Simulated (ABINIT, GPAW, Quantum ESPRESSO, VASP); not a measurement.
# Code comparison for SnPt (P1, 4 atoms in the cell)

Self-consistent single point.

```yaml
crystal:
  lattice:
    - [4.14407, 0.00000, 0.00000]
    - [-2.07204, 3.58887, 0.00000]
    - [0.00000, 0.00000, 5.47558]
  atoms:
    - { symbol: Sn, position: [0.65688, 0.32776, 0.74414] }
    - { symbol: Sn, position: [0.33283, 0.67882, 0.25132] }
    - { symbol: Pt, position: [0.99530, 0.98717, 0.49710] }
    - { symbol: Pt, position: [0.01498, 0.00625, 0.00744] }
```

Shared settings, as Quantum ESPRESSO writes them: occupations = smearing; smearing = fd; degauss = 0.0073499 Ry; K_POINTS = automatic 3 3 2 0 0 0. Potentials and cutoffs stand in the table.

| code | model | pressure (GPa) | largest force (eV/Å) | cutoff |
|---|---|---|---|---|
| Quantum ESPRESSO | LDA (PZ), GBRV 1.5 ultrasoft (LDA) pseudopotentials | -5.18 | 0.857 | 40 Ry |
| VASP | LDA (PZ), VASP's LDA PAW potentials (set 64) | -4.81 | 0.861 | 300 eV |
| ABINIT | LDA (PW92), norm-conserving pseudopotentials (PseudoDojo nc-sr-04 LDA standard) | -4.52 | 0.856 | 42 Ha |
| GPAW | LDA (Perdew-Wang 92), GPAW PAW datasets LDA (gpaw-data 1.0.1) | -5.24 | 0.821 | 600 eV |

Size of the force on each atom (eV/Å): Sizes of forces hide their directions.

```tsv
code	Sn1	Sn2	Pt3	Pt4
Quantum ESPRESSO	0.444	0.643	0.700	0.857
VASP	0.447	0.646	0.704	0.861
ABINIT	0.446	0.646	0.699	0.856
GPAW	0.429	0.619	0.672	0.821
```

On Quantum ESPRESSO's run: spin-orbit coupling is off. Spin polarisation is off.

The spread over the programs that give each value: pressure within 0.72 GPa; largest force within 0.040 eV/Å.

The same LDA comes in different parametrisations, which differ slightly.

On the base mesh (5 5 4 0 0 0) the same programs gave: ABINIT pressure -4.52 GPa; GPAW pressure -5.24 GPa; Quantum ESPRESSO pressure -5.17 GPa; VASP pressure -4.80 GPa.

VASP's run is marked for a possible Pulay error in its stress at this cutoff; no cutoff test was made.

The starting cell comes from a database of computed structures (which also holds hypothetical and non-ambient phases and stackings), without a prior relaxation at this level. Its atoms were displaced at random from the sites of space group no. 194.

Left out of this page: unnamed code, Elk and SIESTA (not drawn, or without a comparable value).
